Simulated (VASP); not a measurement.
A cell of MnSb (NiAs type) near equilibrium:

```
CELL_PARAMETERS angstrom
      2.03971    -3.53288     0.00000
      2.03971     3.53288     0.00000
      0.00000     0.00000     5.59614
ATOMIC_POSITIONS crystal
  Mn 0.00000 0.00000 0.50000
  Mn 0.00000 0.00000 0.00000
  Sb 0.33333 0.66667 0.25000
  Sb 0.66667 0.33333 0.75000
```
Starting moments (μB, in the order of the record's atoms Mn Mn Sb Sb): 3.2 3.2 -0.1 -0.1.

Computed with PBE GGA, VASP's PBE PAW potentials (set 64) (plane waves; VASP 6.6.1).

```json
[
 {"run": "as it is", "ΔE (meV/atom)": "0.0", "σxx": "0.14", "σyy": "0.14", "σzz": "-0.13", "largest shear component, with its sign (GPa)": "0.00", "largest force (eV/Å)": "0.000", "moment (μB)": "6.25"},
 {"run": "after one change", "ΔE (meV/atom)": "8.0", "σxx": "0.22", "σyy": "0.36", "σzz": "0.06", "largest shear component, with its sign (GPa)": "-0.18", "largest force (eV/Å)": "0.634", "moment (μB)": "6.24"}
]
```
Stress is in GPa, positive when the cell is compressed.

Q: Which change was made?
(A) atom 2 (Mn) moved by -0.100 Å along y
(B) biaxial strain of -1.0 % in the yz plane with the ions relaxed
(C) biaxial strain of +1.0 % in the xz plane with the ions relaxed
(D) uniaxial strain of -1.0 % along z

A: A, atom 2 (Mn) moved by -0.100 Å along y

The compound is MnSb in the NiAs type structure. The spin order is the one that the start imposed; others were not tried in this run.
